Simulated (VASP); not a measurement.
# Zr2CO2 in VASP: single point with PBE+D4

Aim: the single point of Zr2CO2 with PBE+D4.

All numbers are computed with VASP 6.6.1; they aren't measurements. Logs are shortened: lines on timing, memory, paths and dates and some standing lists are left out, and cuts for length are marked.

## Step 1: The cell of the first run

The cell holds a sheet with vacuum, 5 atoms: a = 3.295 Å, b = 3.295 Å, c = 33.000 Å, α = 90.00°, β = 90.00°, γ = 120.00°.

## Step 2: Single point, PBE+D4

Input file INCAR:

```
  PREC = Accurate
  ENCUT = 520
  EDIFF = 1E-6
  ISMEAR = 0
  SIGMA = 0.03
  LREAL = F
  LASPH = T
  NELM = 120
  ALGO = Normal
  ISIF = 2
  LWAVE = F
  LCHARG = F
  LDIPOL = T
  IDIPOL = 3
  DIPOL = 0.5 0.5 0.282
  GGA = PE
  IVDW = 13
  NBANDS = 28
  GGA_COMPAT = F
  NELMDL = -8
```

Input file KPOINTS:

```
regular mesh
0
Gamma
  12 12 1
```

Input file POSCAR:

```
Zr2CO2
1.0
    3.2949205797      0.0000000000      0.0000000000
   -1.6474602898      2.8534849254      0.0000000000
    0.0000000000      0.0000000000     33.0000000016
O Zr C
2 2 1
Direct
    0.6666666667      0.3333333333      0.2117311898
    0.3333333333      0.6666666667      0.3519051738
    0.3333333333      0.6666666667      0.2395620555
    0.6666666667      0.3333333333      0.3240743081
    0.0000000000      0.0000000000      0.2818181818
```

Potentials or basis: VASP PAW PBE potentials, release 64 (O, Zr_sv, C).

Run with:

```
$ cat potpaw_PBE.64/O/POTCAR potpaw_PBE.64/Zr_sv/POTCAR potpaw_PBE.64/C/POTCAR > POTCAR
$ mpirun -np 1 vasp_std > vasp.out
```

OUTCAR:

```text
PREC = Accurate
   ENCUT = 520
   EDIFF = 1E-6
   ISMEAR = 0
   LREAL = F
   LASPH = T
   NELM = 120
   ISIF = 2
   GGA = PE
   IVDW = 13
   NELMDL = -8

 ion  position               nearest neighbor table
   1  0.667  0.333  0.212-   3 2.11   3 2.11   3 2.11
   2  0.333  0.667  0.352-   4 2.11   4 2.11   4 2.11
   3  0.333  0.667  0.240-   1 2.11   1 2.11   1 2.11   5 2.36   5 2.36   5 2.36   4 3.38   4 3.38
                             4 3.38
   4  0.667  0.333  0.324-   2 2.11   2 2.11   2 2.11   5 2.36   5 2.36   5 2.36   3 3.38   3 3.38
                             3 3.38
   5  0.000  0.000  0.282-   3 2.36   4 2.36   3 2.36   4 2.36   3 2.36   4 2.36

  LATTYP: Found a hexagonal cell.
 ALAT       =     3.2949205797
 C/A-ratio  =    10.0154159117

  Lattice vectors:

 A1 = (   3.2949205797,   0.0000000000,   0.0000000000)
 A2 = (  -1.6474602898,   2.8534849254,   0.0000000000)
 A3 = (   0.0000000000,   0.0000000000,  33.0000000016)

Analysis of symmetry for initial positions (statically):
=====================================================================
 Subroutine PRICEL returns:
 Original cell was already a primitive cell.

 Routine SETGRP: Setting up the symmetry group for a
 hexagonal supercell.

 Subroutine GETGRP returns: Found 12 space group operations
 (whereof  6 operations were pure point group operations)
 out of a pool of 24 trial point group operations.

The static configuration has the point symmetry C_3v.
 The point group associated with its full space group is D_3d.

Analysis of symmetry for dynamics (positions and initial velocities):
=====================================================================
 Subroutine PRICEL returns:
 Original cell was already a primitive cell.

 Routine SETGRP: Setting up the symmetry group for a
 hexagonal supercell.

 Subroutine GETGRP returns: Found 12 space group operations
 (whereof  6 operations were pure point group operations)
 out of a pool of 24 trial point group operations.

The dynamic configuration has the point symmetry C_3v.
 The point group associated with its full space group is D_3d.

 Subroutine INISYM returns: Found 12 space group operations
 (whereof  6 operations are pure point group operations),
 and found     1 'primitive' translations

----------------------------------------------------------------------------------------

                                     Primitive cell

  volume of cell :     310.2662
[... 97 lines left out ...]
   POTIM  = 0.5000    time-step for ionic-motion
   TEBEG  =    0.0;   TEEND  =   0.0 temperature during run
   PSTRESS=    0.0 pullay stress
   NELECT =      40.0000    total number of electrons
   NUPDOWN=      -1.0000    fix difference up-down
   EMIN   =  10.00;   EMAX   =-10.00  energy-range for DOS
   EFERMI =   0.00;   METHOD = LEGACY
   ISMEAR =     0;   SIGMA  =   0.03  broadening in eV -4-tet -1-fermi 0-gaus
   EFERMI_NEDOS =   21; number of points for ismear=-14 and -15
   IALGO  =     38    algorithm
   IMIX   =      4    mixing-type and parameters
     AMIX     =   0.40;   BMIX     =  1.00
     AMIX_MAG =   1.60;   BMIX_MAG =  1.00
  volume/ion in A,a.u.               =      62.05       418.76
  Fermi-wavevector in a.u.,A,eV,Ry     =   0.827021  1.562844  9.305897  0.683964
  Thomas-Fermi vector in A             =   1.939154
   LORBIT       =      0    0 simple, 1 ext, 2 COOP (PROOUT), +10 PAW based schemes
   GGA     = PE    functional components
   LHFCALC =     F    Hartree Fock is set to
   AEXX    =    0.0000 exact exchange contribution
   IVDW    =    13    specifies the selected vdW correction
   LEPSILON=     F    determine dielectric tensor
   LRPA    =     F    only Hartree local field effects (RPA)
 non-spin polarized calculation
 Gauss-broadening in eV      SIGMA  =   0.03
  energy-cutoff  :      520.00
  volume of cell :      310.27
 maximum number of plane-waves:      8408
 NGX is ok and might be reduce to    28
   NGX = 13   NGY = 13   NGZ =123

 dipolmoment           0.000000      0.000000      0.000000 electrons x Angstroem

 number of electron      39.9999996 magnetization

 dipolmoment           0.000000      0.000000     -0.000001 electrons x Angstroem

 Free energy of the ion-electron system (eV)
  ---------------------------------------------------
  ext. energy  EPLUGINS =         0.00000000
  ---------------------------------------------------
  free energy    TOTEN  =       -47.35366253 eV

  energy without entropy =      -47.35366253  energy(sigma->0) =      -47.35366253

 E-fermi :  -2.3531     XC(G=0):  -2.6929

 val. band max:       -2.6129349253   @ k =   0.0000   0.0000   0.0000
 cond. band min:      -1.6512640578   @ k =   0.5000   0.0000   0.0000
 fundamental gap:      0.9616708675
 Fermi energy:        -2.3530994694

 k-point     1 :       0.0000    0.0000    0.0000
  band No.  band energies     occupation
      1     -51.3845      2.00000
      2     -51.3443      2.00000
      3     -29.7677      2.00000
      4     -29.4193      2.00000
      5     -29.1345      2.00000
      6     -29.1345      2.00000
[... 578 lines left out ...]
     27       3.9083      0.00000
     28       3.9083      0.00000

------------------------ aborting loop because EDIFF is reached ----------------------------------------

 vacuum level on the upper side and lower side of the slab       (xc-potential included)        -0.007        -0.007

  DFT-D4 for vdW energy calculation

  Edisp (eV):   -0.80341

  FORCE on cell =-STRESS in cart. coord.  units (eV):
  Direction    XX          YY          ZZ          XY          YZ          ZX
  --------------------------------------------------------------------------------------
  -------------------------------------------------------------------------------------
  Total       0.08243     0.08243    -0.00554     0.00000     0.00000     0.00000
  in kB       0.42567     0.42567    -0.02860     0.00000     0.00000     0.00000
  external pressure =        0.27 kB  Pullay stress =        0.00 kB

 VOLUME and BASIS-vectors are now :
 -----------------------------------------------------------------------------
  energy-cutoff  :      520.00
  volume of cell :      310.27
      direct lattice vectors                 reciprocal lattice vectors
     3.294920580  0.000000000  0.000000000     0.303497452  0.175224336  0.000000000
    -1.647460290  2.853484925  0.000000000     0.000000000  0.350448671  0.000000000
     0.000000000  0.000000000 33.000000002     0.000000000  0.000000000  0.030303030

 POSITION                                       TOTAL-FORCE (eV/Angst)
 -----------------------------------------------------------------------------------
      1.64746      0.95116      6.98713        -0.000000      0.000000     -0.018580
     -0.00000      1.90232     11.61287         0.000000     -0.000000      0.018580
     -0.00000      1.90232      7.90555        -0.000000      0.000000      0.010974
      1.64746      0.95116     10.69445         0.000000     -0.000000     -0.010974
      0.00000      0.00000      9.30000         0.000000      0.000000     -0.000000
 -----------------------------------------------------------------------------------
    total drift:                               -0.000000     -0.000000     -0.000076

  FREE ENERGIE OF THE ION-ELECTRON SYSTEM (eV)
  ---------------------------------------------------
  free  energy   TOTEN  =       -48.1570753332 eV

  energy  without entropy=      -48.1570753332  energy(sigma->0) =      -48.15707533

 vacuum level on the upper side and lower side of the slab         2.726         2.726
```

stdout:

```text
POSCAR found type information on POSCAR O ZrC
 POSCAR found :  3 types and       5 ions
 scaLAPACK will be used
 LDA part: xc-table for (Slater+PW92), standard interpolation
 POSCAR, INCAR and KPOINTS ok, starting setup
 FFT: planning ... GRIDC
 FFT: planning ... GRID_SOFT
 FFT: planning ... GRID
 WAVECAR not read
 entering main loop
```

Run time: 8.5 min. Hardware: 1 thread of Intel Xeon (Emerald Rapids), shared host; peak memory 0.55 GiB.

Results:

| Property | Result |
| --- | --- |
| Free energy | -48.1571 eV |
| Largest force | 0.019 eV/Å |
| Band gap on the k mesh | 0.96 eV (least direct gap 1.85 eV) |
| Dispersion energy per atom | -0.161 eV |

Forces in eV/Å, atoms in the order of the input:
```
O    0.000  0.000 -0.019
O    0.000  0.000  0.019
Zr   0.000  0.000  0.011
Zr   0.000  0.000 -0.011
C    0.000  0.000  0.000
```
